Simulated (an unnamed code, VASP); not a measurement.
**GeW (h-BN type (invented)) in two plane-wave programs**

Aim: how closely do two programs agree when they are given the same cell, functional and k mesh? The cell is generated by rule, not measured, and may not be a known phase. The cell is taken from a series of runs on this material, whose earlier steps may have relaxed, scaled, displaced or heated it; both programs get it as it stands.

Method: plane waves, with VASP 6.6.1 beside it; LDA, in the unnamed code.

### Step 1. The starting structure

Symmetry: P6_3/mmc, No. 194, hexagonal system. The conventional cell has a = 4.283 Å, b = 4.283 Å, c = 4.918 Å, α = 90.00°, β = 90.00°, γ = 120.00°. Nearest to W lie 5 Ge at 2.46 to 2.47 Å. Nearest to Ge lie 5 W at 2.46 to 2.47 Å. Farther neighbours are not listed.

### Step 2. VASP: relaxation of cell and atoms, LDA

The relaxed volume is the usual yardstick between codes: in a stiff, nearly cubic crystal its relative difference is about their pressure difference at one cell divided by the bulk modulus.

Lines of VASP's logs that name or quote its potential files are left out.

File INCAR:

```
SYSTEM = GeW
PREC = Accurate
ENCUT = 600
EDIFF = 1E-07
NELM = 120
ISMEAR = 0
SIGMA = 0.1
LREAL = .FALSE.
ALGO = Normal
GGA = PW92
NBANDS = 26
LASPH = .TRUE.
LORBIT = 11
LWAVE = .FALSE.
LCHARG = .FALSE.
ISIF = 3
IBRION = 2
NSW = 80
EDIFFG = -0.005
GGA_COMPAT = .FALSE.
NELMIN = 4
KPAR = 2
```

File POSCAR:

```
GeW
1.0
    4.2828150000      0.0000000000      0.0000000000
   -2.1414080000      3.7090270000      0.0000000000
    0.0000000000      0.0000000000      4.9181430000
W Ge
2 2
Direct
    0.3333336237      0.6666667445      0.2500000000
    0.6666669571      0.3333334111      0.7500000000
    0.6666669571      0.3333334111      0.2500000000
    0.3333336237      0.6666667445      0.7500000000
```

File KPOINTS:

```
Automatic mesh
0
Gamma
12 12 8
0 0 0
```

Potentials, in the order of the species: W and Ge_d (LDA family, release 64).

Command:

```console
$ mpirun -np 2 vasp_std
```

Numbers of over 12 decimals in the logs are rounded to 6 here.

Output:

```text
[banner, memory and clock lines left out]
running    2 mpi-ranks, on    1 nodes
 distrk:  each k-point on    1 cores,    2 groups
 distr:  one band on    1 cores,    1 groups

 POSCAR found type information on POSCAR W Ge
 POSCAR found :  2 types and       4 ions
|                                                                             |
|               ----> ADVICE to this user running VASP <----                  |
|                                                                             |
|     You enforced a specific xc type in the INCAR file but a different       |
|     [... a line on the potential file left out ...]
|     I HOPE YOU KNOW WHAT YOU ARE DOING!                                     |
|                                                                             |

 LDA part: xc-table for (Slater(with rela. corr.)+PW92), standard interpolation
 POSCAR, INCAR and KPOINTS ok, starting setup
 FFT: planning ... GRIDC
 FFT: planning ... GRID_SOFT
 FFT: planning ... GRID
 WAVECAR not read
 entering main loop
       N       E                     dE             d eps       ncg     rms          rms(c)
DAV:   1     0.332465551944E+03    0.33247E+03   -0.21620E+04  5806   0.376E+03
DAV:   2     0.222580867855E+02   -0.31021E+03   -0.30249E+03  4980   0.754E+02
DAV:   3    -0.335495604251E+02   -0.55808E+02   -0.54330E+02  5878   0.186E+02
DAV:   4    -0.368029516239E+02   -0.32534E+01   -0.31802E+01  6138   0.476E+01
DAV:   5    -0.368836522518E+02   -0.80701E-01   -0.80354E-01  6106   0.791E+00    0.254E+01
DAV:   6    -0.351694920425E+02    0.17142E+01   -0.58964E+00  6378   0.121E+01    0.937E+00
DAV:   7    -0.350144290708E+02    0.15506E+00   -0.26977E-01  6408   0.585E+00    0.407E+00
DAV:   8    -0.349829252415E+02    0.31504E-01   -0.53964E-02  6128   0.217E+00    0.325E-01
DAV:   9    -0.349820158331E+02    0.90941E-03   -0.71662E-03  6368   0.141E+00    0.168E-01
DAV:  10    -0.349820301397E+02   -0.14307E-04   -0.41543E-04  5942   0.168E-01    0.337E-02
DAV:  11    -0.349820176434E+02    0.12496E-04   -0.11231E-04  6532   0.973E-02    0.246E-02
DAV:  12    -0.349820162270E+02    0.14164E-05   -0.63906E-06  5574   0.193E-02    0.723E-03
DAV:  13    -0.349820162145E+02    0.12444E-07   -0.24183E-06  5454   0.651E-03    0.147E-03
DAV:  14    -0.349820161275E+02    0.87005E-07   -0.30926E-07  4368   0.312E-03
   1 F= -.34982016E+02 E0= -.34977930E+02  d E =-.349820E+02
[...]
2 F= -.34981747E+02 E0= -.34977650E+02  d E =0.269100E-03
[...]
3 F= -.34982254E+02 E0= -.34978164E+02  d E =-.237998E-03
[...]
4 F= -.34982249E+02 E0= -.34978151E+02  d E =0.473880E-05
 trial-energy change:    0.000005  1 .order    0.000004   -0.000016    0.000024
 step:   0.3307(harm=  0.3494)  dis= 0.00000  next Energy=   -34.982257 (dE=-0.296E-05)
 bond charge predicted
       N       E                     dE             d eps       ncg     rms          rms(c)
DAV:   1    -0.349822915220E+02   -0.42117E-04   -0.74750E-04  5886   0.271E-01    0.350E-02
DAV:   2    -0.349822673300E+02    0.24192E-04   -0.46323E-05  6702   0.971E-02    0.207E-02
DAV:   3    -0.349822568617E+02    0.10468E-04   -0.25248E-05  6734   0.557E-02    0.354E-03
DAV:   4    -0.349822570547E+02   -0.19299E-06   -0.44121E-06  5694   0.231E-02    0.249E-03
DAV:   5    -0.349822569901E+02    0.64607E-07   -0.19130E-07  3404   0.595E-03
   5 F= -.34982257E+02 E0= -.34978164E+02  d E =-.286435E-05
 curvature:  -0.18 expect dE=-0.906E-08 dE for cont linesearch -0.882E-08
 trial: gam=-0.05023 g(F)=  0.464E-41 g(S)=  0.510E-07 ort = 0.956E-06 (trialstep = 0.770E+00)
 search vector abs. value=  0.149E-08
 reached required accuracy - stopping structural energy minimisation
```

OUTCAR, selected parts (step 2):

```text
ion  position               nearest neighbor table
   1  0.333  0.667  0.250-   4 2.46   4 2.46   3 2.47   3 2.47   3 2.47   2 3.49   2 3.49   2 3.49
                             2 3.49   2 3.49   2 3.49
   2  0.667  0.333  0.750-   3 2.46   3 2.46   4 2.47   4 2.47   4 2.47   1 3.49   1 3.49   1 3.49
                             1 3.49   1 3.49   1 3.49
   3  0.667  0.333  0.250-   2 2.46   2 2.46   1 2.47   1 2.47   1 2.47
   4  0.333  0.667  0.750-   1 2.46   1 2.46   2 2.47   2 2.47   2 2.47

  LATTYP: Found a hexagonal cell.
 ALAT       =     4.2828150000
 C/A-ratio  =     1.1483435544

 Subroutine GETGRP returns: Found 24 space group operations
 (whereof 12 operations were pure point group operations)

The static configuration has the point symmetry D_3d.
 The point group associated with its full space group is D_6h.

 Found     95 irreducible k-points:

   k-points           NKPTS =     95   k-points in BZ     NKDIM =     95   number of bands    NBANDS=     26

   dimension x,y,z NGX =    36 NGY =   36 NGZ =   40
   dimension x,y,z NGXF=    72 NGYF=   72 NGZF=   80

   ENCUT  =  600.0 eV  44.10 Ry    6.64 a.u.   8.55  8.55  9.82*2*pi/ulx,y,z

   NELECT =      40.0000    total number of electrons

 k-points in reciprocal lattice and weights: Automatic mesh
   0.00000000  0.00000000  0.00000000       0.001
   0.08333333 -0.00000000  0.00000000       0.005
   0.16666667 -0.00000000  0.00000000       0.005
   0.25000000 -0.00000000  0.00000000       0.005
   0.33333333 -0.00000000  0.00000000       0.005
   0.41666667  0.00000000  0.00000000       0.005
   0.50000000 -0.00000000  0.00000000       0.003
   0.08333333  0.08333333  0.00000000       0.005
   0.16666667  0.08333333  0.00000000       0.010
[...]
0.33333333  0.25000000  0.50000000       0.010
   0.33333333  0.33333333  0.50000000       0.002

 average (electrostatic) potential at core
       1 -40.4716       2 -40.4716       3 -73.9973       4 -73.9973

 E-fermi :   5.6586

 k-point     1 :       0.0000    0.0000    0.0000
  band No.  band energies     occupation
    ...
     16       2.4188      2.00000
     17       2.4220      2.00000
     18       3.8747      2.00000
     19       3.8747      2.00000
     20       5.0262      2.00000
     21       6.2273      0.00000
     22       6.2273      0.00000
     23       7.8246      0.00000
     24       8.4612      0.00000
     25       9.9896      0.00000
    ...

 k-point     2 :       0.0833   -0.0000    0.0000
  band No.  band energies     occupation
    ...
     16       2.4088      2.00000
     17       2.5241      2.00000
     18       3.7919      2.00000
     19       3.8270      2.00000
     20       5.1214      2.00000
     21       6.2863      0.00000
     22       6.3401      0.00000
     23       7.7889      0.00000
     24       8.5110      0.00000
     25       9.6454      0.00000
    ...

 k-point     3 :       0.1667   -0.0000    0.0000
  band No.  band energies     occupation
    ...
     16       2.3788      2.00000
     17       2.8033      2.00000
     18       3.5837      2.00000
     19       3.7073      2.00000
     20       5.3185      2.00000
     21       6.4365      0.00000
     22       6.6389      0.00000
     23       7.5553      0.00000
     24       8.6291      0.00000
     25       8.9470      0.00000
    ...

  Total       -0.0000634     -0.0000634      0.0020546      0.0000000     -0.0000000      0.0000000
  in kB       -0.0013023     -0.0013023      0.0422264      0.0000000     -0.0000000      0.0000000
  external PRESSURE =       0.0132073 kB  Pullay stress =       0.0000000 kB

  energy-cutoff  :      600.00
  volume of cell :       77.96
      direct lattice vectors                 reciprocal lattice vectors
     4.278172863  0.000000001  0.000000000     0.233744646  0.134952551 -0.000000000
    -2.139086930  3.705006790  0.000000000    -0.000000000  0.269905038 -0.000000000
     0.000000000  0.000000000  4.918283909     0.000000000 -0.000000000  0.203322951

 POSITION                                       TOTAL-FORCE (eV/Angst)
 -----------------------------------------------------------------------------------
      0.00000      2.47000      1.22957         0.000000     -0.000000      0.000000
      2.13909      1.23500      3.68871         0.000000      0.000000      0.000000
      2.13909      1.23500      1.22957        -0.000000     -0.000000      0.000000
      0.00000      2.47000      3.68871         0.000000      0.000000      0.000000
 -----------------------------------------------------------------------------------
    total drift:                               -0.000693     -0.000182      0.000001

  FREE ENERGIE OF THE ION-ELECTRON SYSTEM (eV)
  ---------------------------------------------------
  free  energy   TOTEN  =       -34.9822569901 eV

  energy  without entropy=      -34.9740710591  energy(sigma->0) =      -34.97816402

 reached required accuracy - stopping structural energy minimisation

 total charge
# of ion       s       p       d       tot
------------------------------------------
    1        0.549   0.465   4.301   5.315
    2        0.549   0.465   4.301   5.315
    3        1.151   1.485  10.117  12.753
    4        1.151   1.485  10.117  12.753
--------------------------------------------------
tot          3.400   3.900  28.836  36.136

[... 3 further parts left out ...]
```

CONTCAR:

```
GeW
   1.00000000000000
     4.2781728626746336    0.0000000006257667    0.0000000000000000
    -2.1390869302534377    3.7050067895013834    0.0000000000000000
     0.0000000000000000    0.0000000000000000    4.9182839091677781
  W               Ge
     2     2
Direct
     0.3333336236999997    0.6666667444999987    0.2500000000000000
     0.6666669570999986    0.3333334110999999    0.7500000000000000
     0.6666669570999986    0.3333334110999999    0.2500000000000000
     0.3333336236999997    0.6666667444999987    0.7500000000000000
```

The data set W keeps the semicore shell frozen, which is cheaper and a little less accurate.

### Step 3. The unnamed code: relaxation of cell and atoms, LDA

The unnamed code runs on its default PAW (the set named soft_2) files.

The same cell, functional (in two slightly different forms), mesh and smearing now go to the unnamed code, which takes its cutoff from its data sets.

File input.yaml:

```yaml
crystal:
  lattice:
    - [4.2828154996, 0.0, 0.0]
    - [-2.1414077498, 3.7090270224, 0.0]
    - [0.0, 0.0, 4.9181431327]
  atoms:
    - { symbol: W, position: [0.3333333333, 0.6666666667, 0.25] }
    - { symbol: W, position: [0.6666666667, 0.3333333333, 0.75] }
    - { symbol: Ge, position: [0.6666666667, 0.3333333333, 0.25] }
    - { symbol: Ge, position: [0.3333333333, 0.6666666667, 0.75] }
kpoints:
  mp_grid: { grid: [12, 12, 8] }
hamiltonian:
  xc: lda
scf:
  occupations: { method: gaussian, width: 0.1 }
output:
  forces: true
  stress: true
  eigenvalues: true
  write_density: true
  write_potential: true
  elf: true
  volumetric_format: npy
relax:
  adjacent_minimum: "off"
  f_tol: 0.005
  max_steps: 80
  cell: { stress_tol: 0.05 }
```

Command:

```console
$ dft run input.yaml --threads 2 --pin off --max-ram 5120MiB --backend cpu --events-out ev --progress --plain --runs-dir out
```

Output:

```text
Engine: dft, aarch64-unknown-linux-gnu
Pseudopotentials: kind: paw
Pseudopotential: W, paw, valence charge 14, recommended cutoff 420 eV (normal), W.paw
Pseudopotential: Ge, paw, valence charge 14, recommended cutoff 420 eV (normal), Ge.paw
Functional definition: SPW92
  exchange = slater_x
  correlation = pw_c
Crystal: 4 atoms, lattice volume = 78.125 Å³
Basis set: ecut = 420 eV, 1511 PW (Γ)
Bands: 34, of which v1, the nominal top of the filled ones, is band 28 counted from 1 (27 counted from 0)
Symmetry: 24 space group operations
Space group: P63/mmc (ITA 194), of the structure as read, at distance tolerance 4.3e-5 Å
k-points: 95 of 1152
Non-local potential: W, projectors of the file, l = 0: 3, l = 1: 2, l = 2: 2, l = 3: 1
Non-local potential: Ge, projectors of the file, l = 0: 2, l = 1: 2, l = 2: 3, l = 3: 1
PAW form: soft (Blöchl's): semilocal exchange-correlation on the pseudo side does not see the compensation charge
PAW frozen core: W, regenerated for the run's functional, and the local potential with it (the file was generated under x = pbe(κ = 0.804, μ = 0.219515), c = pbe(β = 0.066725))
PAW frozen core: Ge, regenerated for the run's functional, and the local potential with it (the file was generated under x = pbe(κ = 0.804, μ = 0.219515), c = pbe(β = 0.066725))
PAW one-centre angular grid: W, 590 points (default); XC on 64 Gauss nodes
PAW one-centre angular grid: Ge, 590 points (default); XC on 64 Gauss nodes
Initial density: superposition of atomic densities (neutral atoms: chi_scale 0, normalization atom), corrected by the library's trained network
Initial wavefunctions: pseudopotential atomic-orbital guess
Functional: x = slater, c = lda
SCF iter   1: F=—  HF=-28687.353407 eV  |F-HF|=—  |Δ(HF+E_count)|=         —  Δρ=8.42e-3  dr2=3.45e-2  ethr=1.77e-3  ⟨swp⟩=5.8  Hψ=13682  notcnv=0
preconditioner: auto → LDOS  [metal: Δε(μ)=0.022 eV  Ē_g=16.072 eV  σ=0.100 eV  W_gap=0.12  n_scr=22 (ndim 8)  ℏωp=26.6 eV  f_vac=0.029  D(μ)=1.68/eV (n_scr^D=8)  β→1.0]
SCF iter   2: F=—  HF=-28687.342192 eV  |F-HF|=—  |Δ(HF+E_count)|=   1.12e-2  Δρ=2.15e-3  dr2=2.50e-3  ethr=6.17e-5  ⟨swp⟩=2.0  Hψ=6396  notcnv=0  defer=1
SCF iter   3: F=—  HF=-28687.341000 eV  |F-HF|=—  |Δ(HF+E_count)|=   1.19e-3  Δρ=4.70e-4  dr2=9.60e-5  ethr=4.46e-6  ⟨swp⟩=2.0  Hψ=5784  notcnv=0  defer=1
SCF iter   4: F=—  HF=-28687.340929 eV  |F-HF|=—  |Δ(HF+E_count)|=   7.12e-5  Δρ=1.57e-4  dr2=1.76e-5  ethr=1.71e-7  ⟨swp⟩=2.0  Hψ=5038  notcnv=0  defer=1
SCF iter   5: F=—  HF=-28687.340915 eV  |F-HF|=—  |Δ(HF+E_count)|=   1.39e-5  Δρ=3.47e-5  dr2=6.26e-7  ethr=3.14e-8  ⟨swp⟩=2.0  Hψ=5037  notcnv=0  defer=1
SCF iter   6: F=-28687.340915 eV  HF=-28687.340915 eV  |F-HF|=4.44e-10  |Δ(HF+E_count)|=   6.35e-8  Δρ=8.26e-6  dr2=3.70e-8  ethr=1.79e-10  ⟨swp⟩=12.3  Hψ=24169  notcnv=0
SCF 1 converged in 6 iterations: F = -28687.340915 eV  dr2 = 3.70e-8
  greatest PAW one-centre occupation: 1.000 electrons in one spin orbital (limit 2), on the W atom at site 1 (counted from 0), in its partial waves of l = 0
relax step   1: F+E_penalty+E_count = -28687.34091512 eV  Δ(F+E_penalty+E_count) = +0.000e0 eV  max|allowed force component| = 7.170e-17 eV/Å  Δτ_max = 0.0000 Å  P = -0.127 GPa  Ω = 78.125 Å³  (6 SCF iters, dr2 threshold 1.00e-7 eV, accepted)
[...]
relax step   2: F+E_penalty+E_count = -28687.34104287 eV  Δ(F+E_penalty+E_count) = -1.278e-4 eV  max|allowed force component| = 7.228e-18 eV/Å  Δτ_max = 0.0000 Å  P = +0.069 GPa  Ω = 78.010 Å³  energy of the carried Pulay correction = +2.545e-5 eV  (4 SCF iters, dr2 threshold 1.91e-7 eV, accepted)
[...]
relax step   3: F+E_penalty+E_count = -28687.34104627 eV  Δ(F+E_penalty+E_count) = -3.396e-6 eV  max|allowed force component| = 6.245e-17 eV/Å  Δτ_max = 0.0000 Å  P = -0.001 GPa  Ω = 78.047 Å³  energy of the carried Pulay correction = +1.716e-5 eV  (4 SCF iters, dr2 threshold 2.42e-8 eV, accepted)
[...]
relax step   4: F+E_penalty+E_count = -28687.34102822 eV  Δ(F+E_penalty+E_count) = +1.805e-5 eV  max|allowed force component| = 7.401e-17 eV/Å  Δτ_max = 0.0000 Å  P = -0.001 GPa  Ω = 78.047 Å³  stress off target by 1.15e-3 GPa  SCF on the basis re-selected at this cell (its energy is not comparable with the rows above)  (4 SCF iters)
basis re-selected at this cell: Δ(F+E_penalty+E_count) = +1.805e-5 eV, ΔP = +0.000 GPa vs the last step (what re-selecting the basis moved, of the pressure what is left beyond the Pulay correction that the steps carried, after the strain that the cell walked since its last selection, with what the two solves' SCF thresholds leave and, on support functions, any second-order correction that the steps lacked; it is no m [...]
SCF converged after 4 iterations
Free energy (F): -28687.341028 eV
Harris-Foulkes:  -28687.341028 eV  (|F-HF|=3.64e-12)
Internal energy: -28687.332852 eV  (E = F + TS)
E sigma→0 (E₀):  -28687.336940 eV
Entropy (-TS):   -0.008176 eV (-2.044 meV/atom)
Fermi energy:    13.590099 eV
--- Per-component energies (eV) ---
  E_band       = -567.090077
  E_kinetic    = 1130.013736
  E_local      = -6708.415402  (includes V_loc(G=0)·N_el)
  E_nonlocal   = 864.030414
  E_hartree    = 2826.984761
  E_xc         = -680.260207
  E_vxc        = -607.867348  (∫ρ·V_xc dr)
  E_paw        = -20504.920757  (= ΣΔE_a)
  E_vpaw       = -898.821300  (= ΣTr[D̂ρ^β])
  E_aug_tail   = 0.000387  (compensation charges beyond the density's cutoff)
  E_ewald      = -5619.148743
  E_core_change = 4.382958  (= ΣΔE_core)
  E_smearing   = -0.008176  (= −TS)
  E_closure    = -0.000000  (closes the sum)
  Σ components = -28687.341028   (vs F -28687.341028, Δ=0.00e0)
--- Forces (eV/Å), atoms counted from 1 ---
  atom   1  W     -0.00000000     0.00000000     0.00000000
  atom   2  W     -0.00000000    -0.00000000     0.00000000
  atom   3  Ge    -0.00000000     0.00000000     0.00000000
  atom   4  Ge     0.00000000    -0.00000000     0.00000000
  max |Σ_I F_I| component: 4.63e-18 eV/Å
--- Stress (GPa, compression-positive) ---
       -0.000303       0.000000       0.000000
        0.000000      -0.000303       0.000000
        0.000000       0.000000      -0.001154
  P = ⅓ Tr σ = -0.0006 GPa (-0.006 kbar)
--- Band table (eV; the first three rows and the last of 95) ---
  k-point 0: bands = [... 24 lower, 10.3719, 11.8131, 11.8131, 12.9688, 14.1650, 14.1650, 15.7011, 16.3394, ... 2 higher]
  k-point 1: bands = [... 24 lower, 10.1919, 12.0859, 12.0859, 12.5197, 14.2591, 14.2591, 16.0593, 16.3495, ... 2 higher]
  k-point 2: bands = [... 24 lower, 9.9236, 11.4510, 12.6791, 12.6791, 14.4104, 14.4104, 15.9749, 17.4347, ... 2 higher]
  k-point 94: bands = [... 24 lower, 10.7422, 10.7422, 12.5359, 12.5359, 14.5512, 14.5512, 15.0144, 15.0144, ... 2 higher]
--- Relaxed structure (3 steps of the walk, 3 accepted, 1 SCFs on fresh bases) ---
  F+E_penalty+E_count = -28687.34102822 eV   max|allowed force component| = 7.401e-17 eV/Å   (the final SCF, on the basis selected at the relaxed cell)
  cell:  # Å, volume = 78.0475 Å³
    - [4.279763, 0.0, 0.0]
    - [-2.139881, 3.706383, 0.0]
    - [0.0, 0.0, 4.920268]
  atoms:
    - { symbol: W, position: [0.333333, 0.666667, 0.25] }
    - { symbol: W, position: [0.666667, 0.333333, 0.750000] }
    - { symbol: Ge, position: [0.666667, 0.333333, 0.25] }
    - { symbol: Ge, position: [0.333333, 0.666667, 0.750000] }
```

It took 23 s on 2 threads of Arm Neoverse V2, shared host.

In the SCF lines HF is the Harris–Foulkes energy and dr2 the Hartree energy of the density residual, in eV; the loop may stop once dr2 is under the threshold and the program's other checks hold. Hψ counts applications of the Hamiltonian.

### Step 4. Comparison

Known differences besides the potentials themselves: the data sets hold 56 valence electrons in the unnamed code (on its default PAW (the set named soft_2) files) and 40 in VASP; the cutoff is 420 eV in the unnamed code and 600 eV in VASP; VASP's log shows a relativistic correction to its local exchange, the unnamed code's none; the unnamed code adds a Pulay correction to the stress that steers its cell, VASP none. Total energies have different zeros and are not compared.

The two programs side by side:

| quantity | unnamed code | VASP | difference |
| --- | --- | --- | --- |
| volume (Å³) | 78.05 | 77.96 | +0.11 % |
| edge a after relaxation, in the typed setting (Å) | 4.280 | 4.278 | +0.04 % |
| edge c after relaxation, in the typed setting (Å) | 4.920 | 4.918 | +0.04 % |

### Step 5. What came out

```yaml
difference_in_volume_relaxation_of_cell_and_atoms_lda: 0.11 %
```

What this shows: The difference in volume is 0.11 % (relaxation of cell and atoms, LDA), within the 1.2 % picked in this series as the mark of a large difference, as far as the stopping tolerances let one tell. The data sets hold unlike numbers of valence electrons (56 in the unnamed code and 40 in VASP), so part of the differences may come from the potentials. 1 further pair of this series is not shown here. How closely two codes agree says nothing of how well the functional describes the real material.

[Lines on the potential files, build, host, timing and source positions are cut from VASP's logs without a mark.]

[Logs are printed without paths, hosts, clocks, repeated set-up lines and the standing remarks that a program may print on its own settings, such as how far it seeks lower states.]

[Hosts, paths, dates, database ids (printed as entryN), source tags and the programs' standing remarks are cut or masked in the printed files.]

[VASP runs that did not converge can be left out without a line of their own.]
